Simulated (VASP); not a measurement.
All values below come from PBE GGA, VASP's PBE PAW potentials (set 64) (plane waves; VASP).

VASP ran on this input.

**KPOINTS**
```
Automatic mesh
0
Gamma
6 6 6
0 0 0
```

INCAR:
```
SYSTEM  =  Si
PREC  =  Normal; ENCUT  =  350; LREAL  =  .False.
LASPH  =  .True.; NBANDS  =  128
EDIFF  =  1E-8; NELM  =  1; ALGO  =  Exact
ISMEAR  =  0; SIGMA  =  0.01
GGA  =  PE
LWAVE  =  .True.; LCHARG  =  .False.
LOPTICS  =  .True.
```

### POSCAR
```
Si
1
    0.0000000000     2.7155000000     2.7155000000
    2.7155000000     0.0000000000     2.7155000000
    2.7155000000     2.7155000000     0.0000000000
Si
2
Direct
  0.0000000000   0.0000000000   0.0000000000
  0.2500000000   0.2500000000   0.2500000000
```

POTCAR, in this order: Si_GW (PBE.64 set). Program: vasp_std. Read from the step before: WAVECAR.

Output of the run:

**OSZICAR**
```
       N       E                     dE             d eps       ncg     rms          rms(c)
DIA:   1    -0.108150549186E+02   -0.10815E+02    0.00000E+00     0   0.000E+00
   1 F= -.10815055E+02 E0= -.10815055E+02  d E =-.762909E-16
 imaginary and real dielectric function
```

### OUTCAR
```


 plasma frequency squared (from intraband transitions) (eV^2)
  --------------------------------------------------------------------------------------
       0.000       0.000       0.000
       0.000       0.000       0.000
       0.000      -0.000       0.000

 plasma frequency squared (from interband transitions, int dw w eps(2)(w)) (eV^2)
  --------------------------------------------------------------------------------------
     286.220       0.000      -0.000      -0.000       0.000      -0.000
      -0.000       0.000     286.220       0.000      -0.000       0.000
       0.000       0.000      -0.000      -0.000     286.220       0.000
```
(Selected blocks of OUTCAR.)

### OUTCAR
```
 val. band max:        5.4692158716   @ k =   0.0000   0.0000   0.0000

 cond. band min:       6.1770572962   @ k =   0.5000   0.5000   0.0000



 k-point     1 :       0.0000    0.0000    0.0000
  band No.  band energies     occupation
      1      -6.4936      2.00000
      2       5.4692      2.00000
      3       5.4692      2.00000
      4       5.4692      2.00000
      5       8.0286      0.00000
      6       8.0286      0.00000
      7       8.0286      0.00000
      8       8.8274      0.00000
      9      13.1940      0.00000
     10      13.1940      0.00000
     11      13.4238      0.00000
     12      16.7195      0.00000
     13      16.7195      0.00000
     14      16.7195      0.00000
     15      20.8723      0.00000
     16      28.5466      0.00000
     17      28.5466      0.00000
     18      28.5467      0.00000
     19      29.6481      0.00000
     20      29.6481      0.00000
     21      31.2640      0.00000
     22      31.2640      0.00000
     23      31.2640      0.00000
     24      34.7132      0.00000
     25      34.7132      0.00000
     26      34.7132      0.00000
     27      40.2026      0.00000
     28      40.2026      0.00000
     29      40.2027      0.00000
     30      43.8365      0.00000
     31      43.9361      0.00000
     32      43.9361      0.00000
     33      46.0029      0.00000
     34      46.0029      0.00000
     35      47.7817      0.00000
     36      47.7817      0.00000
     37      47.7817      0.00000
     38      49.4756      0.00000
     39      49.4756      0.00000
     40      49.4756      0.00000
     41      50.0547      0.00000
     42      50.4972      0.00000
     43      50.4973      0.00000
     44      50.4973      0.00000
     45      50.5340      0.00000
     46      50.5340      0.00000
     47      50.5340      0.00000
     48      51.9029      0.00000
     49      51.9029      0.00000
     50      51.9029      0.00000
     51      55.9083      0.00000
     52      57.0001      0.00000
...
```

This step starts from the orbitals of the step before and diagonalises once, to get many empty bands for the optics. The band edges are those on the 6×6×6 mesh: silicon's true conduction band minimum lies between Γ and X, near X, and the mesh misses it.

The compound is Si in the diamond structure. The cell was not relaxed at this level.
